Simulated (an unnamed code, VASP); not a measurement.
## TiSeS in two plane-wave programs

Aim: how closely do two programs agree when they are given the same cell, functional and k mesh? Of the first pair: The cell is taken from a series of runs on this material, whose earlier steps may have relaxed, scaled, displaced or heated it; both programs get it as it stands.

Main program and level: unnamed code; plane waves, with VASP 6.6.1 beside it; PBEsol.

## (1) The starting structure

The cell holds 3 atoms: 1 Ti, 1 S and 1 Se. Its edges and angles: a = 3.500 Å, b = 3.500 Å, c = 20.000 Å, α = 90.0°, β = 90.0°, γ = 120.0°. Vacuum lies along c.

Coordinates:

```cif
data_structure
_symmetry_space_group_name_H-M 'P 1'
_symmetry_Int_Tables_number 1
_cell_length_a 3.5000
_cell_length_b 3.5000
_cell_length_c 20.0000
_cell_angle_alpha 90.000
_cell_angle_beta 90.000
_cell_angle_gamma 120.000
_cell_volume 212.18
loop_
_atom_site_label
_atom_site_type_symbol
_atom_site_fract_x
_atom_site_fract_y
_atom_site_fract_z
_atom_site_occupancy
Ti1 Ti 0.00000 0.00000 0.50000 1
S2 S 0.33333 0.66667 0.57500 1
Se3 Se 0.66667 0.33333 0.42000 1
```

## (2) VASP: single point, PBEsol, pair 1

With cell and atoms fixed, the geometry can't cause a difference; cores, projectors, grids and the points listed under the comparison can.

Lines of VASP's logs that name or quote its potential files are left out.

File INCAR:

```
SYSTEM = TiSeS
PREC = Accurate
ENCUT = 400
EDIFF = 1E-06
NELM = 120
ISMEAR = 0
SIGMA = 0.1
LREAL = .FALSE.
ALGO = Normal
GGA = PS
NBANDS = 18
LASPH = .TRUE.
LORBIT = 11
LWAVE = .FALSE.
LCHARG = .FALSE.
ISIF = 2
LDIPOL = .TRUE.
IDIPOL = 3
DIPOL = 0.5 0.5 0.498
LVHAR = .TRUE.
GGA_COMPAT = .FALSE.
NELMDL = -8
KPAR = 2
```

File POSCAR:

```
TiSeS
1.0
    3.5000000000      0.0000000000      0.0000000000
   -1.7500000000      3.0310900000      0.0000000000
    0.0000000000      0.0000000000     20.0000000000
Ti S Se
1 1 1
Direct
    0.0000000000      0.0000000000      0.5000000000
    0.3333333333      0.6666666667      0.5750000000
    0.6666666667      0.3333333333      0.4200000000
```

File KPOINTS:

```
Automatic mesh
0
Gamma
6 6 1
0 0 0
```

PAW data sets: Ti_sv, S and Se (PBE family, release 64).

Started as:

```console
> mpirun -np 2 vasp_std
```

Numbers of over 12 decimals in the logs are rounded to 6 here.

The log of the run:

```text
[banner, memory and clock lines left out]
running    2 mpi-ranks, on    1 nodes
 distrk:  each k-point on    1 cores,    2 groups
 distr:  one band on    1 cores,    1 groups

 POSCAR found type information on POSCAR TiS Se
 POSCAR found :  3 types and       3 ions
|                                                                             |
|               ----> ADVICE to this user running VASP <----                  |
|                                                                             |
|     You enforced a specific xc type in the INCAR file but a different       |
|     [... a line on the potential file left out ...]
|     I HOPE YOU KNOW WHAT YOU ARE DOING!                                     |
|                                                                             |

 LDA part: xc-table for (Slater+PW92), standard interpolation
 POSCAR, INCAR and KPOINTS ok, starting setup
 FFT: planning ... GRIDC
 FFT: planning ... GRID_SOFT
 FFT: planning ... GRID
 WAVECAR not read
 entering main loop
       N       E                     dE             d eps       ncg     rms          rms(c)
DAV:   1     0.144927194639E+03    0.14493E+03   -0.10412E+04   316   0.898E+02
DAV:   2    -0.183351705402E+01   -0.14676E+03   -0.14339E+03   324   0.240E+02
DAV:   3    -0.228909258010E+02   -0.21057E+02   -0.20250E+02   434   0.776E+01
DAV:   4    -0.237770278545E+02   -0.88610E+00   -0.88318E+00   336   0.150E+01
DAV:   5    -0.238328749909E+02   -0.55847E-01   -0.55826E-01   398   0.321E+00
DAV:   6    -0.238334568422E+02   -0.58185E-03   -0.58176E-03   360   0.409E-01
DAV:   7    -0.238334796927E+02   -0.22850E-04   -0.22850E-04   400   0.650E-02
DAV:   8    -0.238334798907E+02   -0.19802E-06   -0.19761E-06   352   0.716E-03    0.129E+01
DAV:   9    -0.217331140407E+02    0.21004E+01   -0.35262E+01   308   0.457E+01    0.129E+01
DAV:  10    -0.206469249990E+02    0.10862E+01   -0.30679E+01   340   0.367E+01    0.600E+00
DAV:  11    -0.200787211557E+02    0.56820E+00   -0.40270E+00   290   0.160E+01    0.203E+00
DAV:  12    -0.200643460771E+02    0.14375E-01   -0.13321E-01   308   0.279E+00    0.135E+00
DAV:  13    -0.200399338173E+02    0.24412E-01   -0.10923E-01   344   0.234E+00    0.413E-01
DAV:  14    -0.200404683858E+02   -0.53457E-03   -0.74142E-03   278   0.723E-01    0.343E-01
[...]
DAV:  21    -0.200391031151E+02   -0.76614E-04   -0.16057E-05   308   0.291E-02    0.575E-03
DAV:  22    -0.200391268280E+02   -0.23713E-04   -0.19482E-06   256   0.799E-03    0.341E-03
DAV:  23    -0.200391396103E+02   -0.12782E-04   -0.97399E-07   236   0.505E-03    0.155E-03
DAV:  24    -0.200391459752E+02   -0.63649E-05   -0.62786E-07   246   0.304E-03    0.958E-04
DAV:  25    -0.200391550168E+02   -0.90416E-05   -0.29063E-07   206   0.226E-03    0.134E-03
DAV:  26    -0.200391623422E+02   -0.73254E-05   -0.43589E-07   226   0.359E-03    0.747E-04
DAV:  27    -0.200391653053E+02   -0.29631E-05   -0.17303E-07   212   0.232E-03    0.485E-04
DAV:  28    -0.200391658825E+02   -0.57718E-06   -0.14808E-08   166   0.674E-04
   1 F= -.20039166E+02 E0= -.20036158E+02  d E =-.601563E-02
```

From OUTCAR (step 2):

```text
ion  position               nearest neighbor table
   1  0.000  0.000  0.500-   2 2.52   2 2.52   2 2.52   3 2.58   3 2.58   3 2.58
   2  0.333  0.667  0.575-   1 2.52   1 2.52   1 2.52
   3  0.667  0.333  0.420-   1 2.58   1 2.58   1 2.58

  LATTYP: Found a hexagonal cell.
 ALAT       =     3.5000000000
 C/A-ratio  =     5.7142857143

 Subroutine GETGRP returns: Found  6 space group operations
 (whereof  6 operations were pure point group operations)

The static configuration has the point symmetry C_3v.

 Found      7 irreducible k-points:

   k-points           NKPTS =      7   k-points in BZ     NKDIM =      7   number of bands    NBANDS=     18

   dimension x,y,z NGX =    24 NGY =   24 NGZ =  140
   dimension x,y,z NGXF=    48 NGYF=   48 NGZF=  280

   ENCUT  =  400.0 eV  29.40 Ry    5.42 a.u.   5.71  5.71 32.61*2*pi/ulx,y,z

   NELECT =      24.0000    total number of electrons

 k-points in reciprocal lattice and weights: Automatic mesh
   0.00000000  0.00000000  0.00000000       0.028
   0.16666667 -0.00000000  0.00000000       0.167
   0.33333333 -0.00000000  0.00000000       0.167
   0.50000000 -0.00000000  0.00000000       0.083
   0.16666667  0.16666667  0.00000000       0.167
   0.33333333  0.16666667  0.00000000       0.333
   0.33333333  0.33333333  0.00000000       0.056

 dipolmoment           0.000000      0.000000      0.027187 electrons x Angstroem

 average (electrostatic) potential at core
       1 -84.1561       2 -93.6532       3 -60.2984

 E-fermi :  -2.5895

 k-point     1 :       0.0000    0.0000    0.0000
  band No.  band energies     occupation
    ...
      6     -14.9225      2.00000
      7      -6.9627      2.00000
      8      -4.7514      2.00000
      9      -4.7514      2.00000
     10      -4.0315      2.00000
     11      -2.2487      0.00000
     12      -2.2487      0.00000
     13      -2.0852      0.00000
     14      -2.0852      0.00000
     15      -1.7643      0.00000
    ...

 k-point     2 :       0.1667   -0.0000    0.0000
  band No.  band energies     occupation
    ...
      8      -5.5538      2.00000
      9      -4.6952      2.00000
     10      -4.1545      2.00000
     11      -3.5828      2.00000
     12      -3.1328      2.00000
     13      -2.0890      0.00000
     14      -1.3395      0.00000
     15      -1.2431      0.00000
     16      -0.0139      0.00000
     17       0.5706      0.00000
    ...

 k-point     3 :       0.3333   -0.0000    0.0000
  band No.  band energies     occupation
    ...
      8      -6.2120      2.00000
      9      -5.5946      2.00000
     10      -4.7514      2.00000
     11      -4.0647      2.00000
     12      -3.5985      2.00000
     13      -2.4539      0.05529
     14      -1.1602      0.00000
     15      -0.9442      0.00000
     16       0.3918      0.00000
     17       0.5893      0.00000
    ...

  Total       -2.9589235     -2.9589256     -3.1265052      0.0000000      0.0000000     -0.0000000
  in kB      -22.3433064    -22.3433224    -23.6087432      0.0000000      0.0000000     -0.0000000
  external PRESSURE =     -22.7651240 kB  Pullay stress =       0.0000000 kB

  energy-cutoff  :      400.00
  volume of cell :      212.18
      direct lattice vectors                 reciprocal lattice vectors
     3.500000000  0.000000000  0.000000000     0.285714286  0.164957161  0.000000000
    -1.750000000  3.031090000  0.000000000     0.000000000  0.329914321  0.000000000
     0.000000000  0.000000000 20.000000000     0.000000000  0.000000000  0.050000000

 POSITION                                       TOTAL-FORCE (eV/Angst)
 -----------------------------------------------------------------------------------
      0.00000      0.00000     10.00000        -0.000000      0.000000      1.119101
     -0.00000      2.02073     11.50000        -0.000000     -0.000000     -1.559946
      1.75000      1.01036      8.40000         0.000000      0.000000      0.440845
 -----------------------------------------------------------------------------------
    total drift:                               -0.000000     -0.000002     -0.000013

  FREE ENERGIE OF THE ION-ELECTRON SYSTEM (eV)
  ---------------------------------------------------
  free  energy   TOTEN  =       -20.0391658825 eV

  energy  without entropy=      -20.0331502502  energy(sigma->0) =      -20.03615807

 vacuum level on the upper side and lower side of the slab         3.301         2.837

 total charge
# of ion       s       p       d       tot
------------------------------------------
    1        2.174   6.154   1.766  10.095
    2        1.351   2.301   0.000   3.652
    3        1.475   2.333   0.032   3.839
--------------------------------------------------
tot          5.000  10.788   1.798  17.586

[... 3 further parts left out ...]
```

This run has no spin polarisation, so a moment on Ti, if there is one, isn't seen.

## (3) the unnamed code: single point, PBEsol, pair 1

The unnamed code runs on its PAW soft_1 files.

The same cell, functional, mesh and smearing now go to the unnamed code, which takes its cutoff from its data sets.

File input.yaml:

```yaml
crystal:
  lattice:
    - [3.5, 0.0, 0.0]
    - [-1.75, 3.03109, 0.0]
    - [0.0, 0.0, 20.0]
  atoms:
    - { symbol: Ti, position: [0.0, 0.0, 0.5] }
    - { symbol: S, position: [0.333333, 0.666667, 0.575] }
    - { symbol: Se, position: [0.666667, 0.333333, 0.42] }
  periodic: [true, true, false]
kpoints:
  mp_grid: { grid: [6, 6, 1] }
hamiltonian:
  xc: pbesol
  pseudopotentials: { kind: paw, paw: { folder: soft_1 }, xc_functional: pbe }
scf:
  occupations: { method: gaussian, width: 0.1 }
output:
  forces: true
  stress: true
  eigenvalues: true
```

Started as:

```console
> dft run input.yaml --threads 8 --pin off --max-ram 16384MiB --backend cpu --events-out ev --progress --plain --runs-dir out
```

The log of the run:

```text
Warning: crystal.periodic: the lattice vector that does not repeat stood 0.000° off the slab's normal, 20.000 Å along it as the deck builds it. The run solves the slab on a vector along the normal, 30.000 Å long, with every atom where it was (on the deck's vector they left 16.90 Å outside them, and the widest stretch free of ions among them is 1.60 Å). A fractional position that the run reports is one of the run's ce [...]
Warning: the atoms were moved onto the symmetric positions of the space group found under crystal.symmetry.tolerance 1.0e-5 (fractional; no operation is sought that the atoms, as they stand in a round, miss by more than twice it, and no atom is moved by as much as it), and the run uses the moved positions. Before a round's move an operation carried an atom to 3.50e-6 Å from where it should land, the largest such dist [...]
crystal.periodic: the lattice vector that does not repeat stood 0.000° off the slab's normal, 20.000 Å along it as the deck builds it. The run solves the slab on a vector along the normal, 30.000 Å long, with every atom where it was (on the deck's vector they left 16.90 Å outside them, and the widest stretch free of ions among them is 1.60 Å). A fractional position that the run reports is one of the run's cell, which [...]
Engine: dft, x86_64-unknown-linux-gnu
Pseudopotentials: kind: paw
Pseudopotential: Ti, paw, valence charge 12, recommended cutoff 420 eV (normal), soft_1/Ti.paw
Pseudopotential: S, paw, valence charge 6, recommended cutoff 420 eV (normal), soft_1/S.paw
Pseudopotential: Se, paw, valence charge 16, recommended cutoff 420 eV (normal), soft_1/Se.paw
Functional definition: PBEsol
  exchange = pbesol_x
  correlation = pbesol_c
Crystal: 3 atoms, lattice volume = 318.264 Å³
Basis set: ecut = 420 eV, 6215 PW (Γ), exchange–correlation on 48×48×432 points (8 copies of the dense FFT grid, shifted against one another)
Bands: 21, of which v1, the nominal top of the filled ones, is band 17 counted from 1 (16 counted from 0)
Symmetry: 6 space group operations
Space group: P3m1 (ITA 156), of the structure as read, at distance tolerance 6.8e-5 Å
k-points: 7 of 36 (time reversal used)
Non-local potential: Ti, projectors of the file, l = 0: 3, l = 1: 2, l = 2: 3, l = 3: 1
Non-local potential: S, projectors of the file, l = 0: 2, l = 1: 2, l = 2: 1
Non-local potential: Se, projectors of the file, l = 0: 2, l = 1: 2, l = 2: 3, l = 3: 1
PAW form: soft (Blöchl's): semilocal exchange-correlation on the pseudo side does not see the compensation charge
PAW frozen core: Ti, regenerated for the run's functional, and the local potential with it (the file was generated under x = pbe(κ = 0.804, μ = 0.219515), c = pbe(β = 0.066725))
PAW frozen core: S, regenerated for the run's functional, and the local potential with it (the file was generated under x = pbe(κ = 0.804, μ = 0.219515), c = pbe(β = 0.066725))
PAW frozen core: Se, regenerated for the run's functional, and the local potential with it (the file was generated under x = pbe(κ = 0.804, μ = 0.219515), c = pbe(β = 0.066725))
PAW one-centre angular grid: Ti, 590 points (default); XC on 64 Gauss nodes
PAW one-centre angular grid: S, 110 points (default); XC on 64 Gauss nodes
PAW one-centre angular grid: Se, 590 points (default); XC on 64 Gauss nodes
Initial density: superposition of atomic densities (neutral atoms: chi_scale 0, normalization atom)
Initial wavefunctions: pseudopotential atomic-orbital guess
Functional: x = pbesol(κ = 0.804, μ = 0.123457), c = pbesol(β = 0.046)
SCF iter   1: F=—  HF=-8787.258404 eV  |F-HF|=—  |Δ(HF+E_count)|=         —  Δρ=2.91e-2  dr2=3.59e0  ethr=3.10e-3  ⟨swp⟩=13.6  Hψ=1092  notcnv=0
preconditioner: auto → none  [insulator: Δε(μ)=0.364 eV  Ē_g=7.340 eV  σ=0.100 eV  W_gap=0.99  n_scr=16 (ndim 8)  ℏωp=8.3 eV  f_vac=0.763  D(μ)=0.06/eV (n_scr^D=0)  ε∞_Penn≈2.3]
SCF iter   2: F=—  HF=-8789.394104 eV  |F-HF|=—  |Δ(HF+E_count)|=    2.14e0  Δρ=8.50e-2  dr2=5.41e1  ethr=3.10e-3  ⟨swp⟩=4.9  Hψ=462  notcnv=0  recentre
preconditioner: auto → LDOS  [insulator: Δε(μ)=0.129 eV  Ē_g=5.519 eV  σ=0.100 eV  W_gap=0.64  n_scr=16 (ndim 8)  ℏωp=8.3 eV  f_vac=0.768  D(μ)=1.99/eV (n_scr^D=10)  ε∞_Penn≈3.3  β→1.0]
SCF iter   3: F=—  HF=-8786.843509 eV  |F-HF|=—  |Δ(HF+E_count)|=    2.55e0  Δρ=2.19e-2  dr2=2.05e0  ethr=3.10e-3  ⟨swp⟩=4.3  Hψ=495  notcnv=0
SCF iter   4: F=—  HF=-8786.513664 eV  |F-HF|=—  |Δ(HF+E_count)|=   3.30e-1  Δρ=3.68e-3  dr2=1.96e-1  ethr=3.10e-3  ⟨swp⟩=3.3  Hψ=298  notcnv=0
SCF iter   5: F=—  HF=-8786.496911 eV  |F-HF|=—  |Δ(HF+E_count)|=   1.68e-2  Δρ=2.55e-3  dr2=3.25e-2  ethr=5.77e-4  ⟨swp⟩=2.6  Hψ=228  notcnv=0
SCF iter   6: F=—  HF=-8786.492559 eV  |F-HF|=—  |Δ(HF+E_count)|=   4.35e-3  Δρ=3.51e-4  dr2=1.35e-3  ethr=9.56e-5  ⟨swp⟩=2.4  Hψ=236  notcnv=0
SCF iter   7: F=—  HF=-8786.492363 eV  |F-HF|=—  |Δ(HF+E_count)|=   1.96e-4  Δρ=1.71e-4  dr2=1.88e-4  ethr=3.98e-6  ⟨swp⟩=2.9  Hψ=216  notcnv=0
SCF iter   8: F=—  HF=-8786.492348 eV  |F-HF|=—  |Δ(HF+E_count)|=   1.46e-5  Δρ=2.52e-5  dr2=2.25e-6  ethr=5.54e-7  ⟨swp⟩=3.3  Hψ=254  notcnv=0
SCF iter   9: F=—  HF=-8786.492401 eV  |F-HF|=—  |Δ(HF+E_count)|=   5.26e-5  Δρ=1.02e-5  dr2=4.34e-7  ethr=6.62e-9  ⟨swp⟩=3.1  Hψ=306  notcnv=0
SCF iter  10: F=—  HF=-8786.492401 eV  |F-HF|=—  |Δ(HF+E_count)|=   4.49e-7  Δρ=4.38e-6  dr2=1.09e-7  ethr=2.94e-10  ⟨swp⟩=11.3  Hψ=834  notcnv=0
SCF iter  11: F=-8786.492401 eV  HF=-8786.492401 eV  |F-HF|=2.79e-9  |Δ(HF+E_count)|=   6.84e-8  Δρ=2.10e-6  dr2=2.04e-8  ethr=2.94e-10  ⟨swp⟩=4.6  Hψ=475  notcnv=0
SCF 1 converged in 11 iterations: F = -8786.492401 eV  dr2 = 2.04e-8
  greatest PAW one-centre occupation: 1.000 electrons in one spin orbital (limit 2), on the Se atom at site 2 (counted from 0), in its partial waves of l = 2
SCF converged after 11 iterations
Free energy (F): -8786.492401 eV
Harris-Foulkes:  -8786.492401 eV  (|F-HF|=2.79e-9)
Internal energy: -8786.486382 eV  (E = F + TS)
E sigma→0 (E₀):  -8786.489392 eV
Entropy (-TS):   -0.006020 eV (-2.007 meV/atom)
Fermi energy:    -5.661246 eV
--- Per-component energies (eV) ---
  E_band       = -1061.981788
  E_kinetic    = 490.721249
  E_local      = -63462.083817  (includes V_loc(G=0)·N_el)
  E_nonlocal   = -257.871752
  E_hartree    = 31426.345819
  E_xc         = -286.161264
  E_vxc        = -315.630768  (∫ρ·V_xc dr)
  E_paw        = -3694.207164  (= ΣΔE_a)
  E_vpaw       = -369.814675  (= ΣTr[D̂ρ^β])
  E_aug_tail   = -0.000453  (compensation charges beyond the density's cutoff)
  E_ewald      = 26995.561215
  E_core_change = 1.209786  (= ΣΔE_core)
  E_smearing   = -0.006020  (= −TS)
  E_closure    = -0.000000  (closes the sum)
  Σ components = -8786.492401   (vs F -8786.492401, Δ=0.00e0)
--- Forces (eV/Å), atoms counted from 1 ---
  atom   1  Ti     0.00000000    -0.00000000     1.11063454
  atom   2  S     -0.00000000    -0.00000000    -1.58116805
  atom   3  Se     0.00000000     0.00000000     0.47054803
  max |Σ_I F_I| component: 1.45e-5 eV/Å
--- 2D stress c σ (N/m, compression-positive) ---
       -4.442892       0.000000       0.000000
        0.000000      -4.442892       0.000000
        0.000000       0.000000       0.000000
  P = ½ c Tr σ = -4.4429 N/m
--- Band table (eV; the first three rows and the last of 7) ---
  k-point 0: bands = [... 13 lower, -7.8279, -7.1065, -5.3251, -5.3251, -5.1554, -5.1554, -4.8350, -2.3343]
  k-point 1: bands = [... 13 lower, -7.7716, -7.2305, -6.6586, -6.2077, -5.1602, -4.4105, -4.3137, -3.0846]
  k-point 2: bands = [... 13 lower, -8.6678, -7.8278, -7.1389, -6.6742, -5.5258, -4.2284, -4.0130, -2.6786]
  k-point 6: bands = [... 13 lower, -9.4011, -8.2598, -7.9174, -7.9084, -4.4738, -4.2505, -4.2006, -2.8516]
```

Run time: 0.96 s. Hardware: 8 threads of Intel Xeon Platinum 8581C at 2.10GHz (Emerald Rapids), shared host; peak memory 0.68 GiB.

Reading the cycles: dr2 is the Hartree energy of the density residual (eV), the measure of convergence; HF is the Harris–Foulkes estimate of the energy, which meets the free energy F at convergence.

## (4) Comparison

Known differences besides the potentials themselves: the unnamed code cuts the interaction across the vacuum, VASP repeats the sheet with a dipole correction (LDIPOL); the data sets hold 34 valence electrons in the unnamed code (on its PAW soft_1 files) and 24 in VASP; the cutoff is 420 eV in the unnamed code and 400 eV in VASP; the unnamed code makes its cores anew for this functional, VASP keeps those of its PBE data sets. Total energies have different zeros and are not compared.

Forces (eV/Å; atoms numbered as in POSCAR):

```
atom       unnamed x, y, z          VASP x, y, z
 Ti1   0.000, 0.000, 1.111   0.000, 0.000, 1.119
  S2  0.000, 0.000, -1.581  0.000, 0.000, -1.560
 Se3   0.000, 0.000, 0.471   0.000, 0.000, 0.441
```

The forces differ by 12 meV/Å r.m.s., which is 1.9 % of the r.m.s. force of 0.657 eV/Å (both taken over all components). Where the cell holds vacuum, a pressure given here is an average over it and none of the material.

## (5) the unnamed code: relaxation, PBEsol

The two programs are compared at the cell with which this relaxation starts, whose forces are those of its first step.

The structure compared here is the start of the unnamed-code relaxation; VASP solves that cell, so the two are compared at the walk's first step.

input.yaml, the sections that differ from step 3:

```yaml
crystal:
  lattice:
    - [3.3076470199, 0.0, 0.0]
    - [-1.65382351, 2.8645063459, 0.0]
    - [0.0, 0.0, 30.0]
  atoms:
    - { symbol: Ti, position: [0.0, 0.0, 0.3352471061] }
    - { symbol: S, position: [0.3333333333, 0.6666666667, 0.3812102464] }
    - { symbol: Se, position: [0.6666666667, 0.3333333333, 0.2802093142] }
  periodic: [true, true, false]
kpoints:
  mp_grid: { grid: [15, 15, 1] }
scf:
  occupations: { method: methfessel_paxton, width: 0.2 }
relax:
  adjacent_minimum: "off"
  f_tol: 0.001
  max_steps: 60
# hamiltonian, output: as in step 3
```

The log of the run:

```text
[...]
--- Relaxed structure (5 steps of the walk, 5 accepted, 0 SCFs on fresh bases) ---
  F+E_penalty+E_count = -8786.65508871 eV   max|allowed force component| = 5.599e-5 eV/Å
  cell:  # Å, volume = 284.2433 Å³
    - [3.307647, 2.8867517555622007e-11, 0.0]
    - [-1.653824, 2.864506, 0.0]
    - [0.0, 0.0, 30.0]
  atoms:
    - { symbol: Ti, position: [0, 0, 0.335224] }
    - { symbol: S, position: [0.333333, 0.666667, 0.381739] }
    - { symbol: Se, position: [0.666667, 0.333333, 0.279703] }
[key lines of the parts left out:]
SCF converged after 5 iterations
Free energy (F): -8786.655089 eV
Fermi energy:    -5.359363 eV
P = ½ c Tr σ = 2.7654 N/m
```

Wall time 9.1 s (8 threads of Intel Xeon Platinum 8581C at 2.10GHz (Emerald Rapids), shared host); peak memory 0.86 GiB.

(Part 1 of 2 ends here.)

[Lines on the potential files, build, host, timing and source positions are cut from VASP's logs without a mark.]

[Logs are printed without paths, hosts, clocks, repeated set-up lines and the standing remarks that a program may print on its own settings, such as how far it seeks lower states.]

[Hosts, paths, dates, database ids (printed as entryN), source tags and the programs' standing remarks are cut or masked in the printed files.]

[VASP runs that did not converge can be left out without a line of their own.]
